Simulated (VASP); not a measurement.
Method: r2SCAN meta-GGA, VASP's PBE PAW potentials (set 64) (plane waves; VASP 6.6.1).

VASP ran on this input.

File KPOINTS:
```
Automatic mesh
0
Gamma
8 8 8
0 0 0
```

File POSCAR:
```
Ba
1.0
  3.9445287607   0.0000000000   0.0000000000
  0.0000000000   3.9445287607   0.0000000000
  0.0000000000   0.0000000000   3.9445287607
Ba
1
Cart
  0.0000000000   0.0000000000   0.0000000000
```

**INCAR**
```
SYSTEM = Ba
PREC = Accurate
ENCUT = 400
EDIFF = 1E-6
NELM = 100
ALGO = Normal
LREAL = .FALSE.
LASPH = .TRUE.
ISMEAR = 1
SIGMA = 0.1
METAGGA = R2SCAN
LMIXTAU = .TRUE.
LMAXMIX = 4
LWAVE = .FALSE.
LCHARG = .FALSE.
IBRION = 2
ISIF = 3
NSW = 60
EDIFFG = -0.01
```

POTCAR, in this order: Ba_sv (PBE.64 set). Program: vasp_std.

Unless said otherwise, spin-orbit coupling is left out, though it shifts the bands of the heavy elements here.

Problem. Estimate the energy per atom (σ→0), band gap (on the k-mesh).

Solution. 
| Property | Value |
|---|---|
| energy per atom (σ→0) | -26.182 eV/atom |
| band gap (on the k-mesh) | none (metal, semimetal or under 0.01 eV) |

**OSZICAR**
```
...
DAV:   1    -0.261815173282E+02   -0.18871E-03   -0.71381E-03   633   0.706E-01    0.647E-02
DAV:   2    -0.261813558541E+02    0.16147E-03   -0.45488E-04   640   0.198E-01    0.321E-02
DAV:   3    -0.261812957478E+02    0.60106E-04   -0.28884E-04   804   0.131E-01    0.717E-03
DAV:   4    -0.261813146700E+02   -0.18922E-04   -0.37036E-05   658   0.671E-02    0.577E-03
DAV:   5    -0.261813130808E+02    0.15892E-05   -0.22506E-05   634   0.545E-02    0.283E-03
DAV:   6    -0.261813199626E+02   -0.68818E-05   -0.16872E-05   634   0.466E-02    0.831E-04
DAV:   7    -0.261813200399E+02   -0.77298E-07   -0.51190E-07   451   0.418E-03
   2 F= -.26181320E+02 E0= -.26181641E+02  d E =0.806073E-05
```

The structure was generated: Ba was put into the simple-cubic type (Pm-3m), which need not be its known phase. This run relaxes it. Symmetry was kept, so distortions that lower it aren't found. The start is the result of an earlier pass, so the volume barely changes here, from 61.37 to 61.25 Å³/atom.
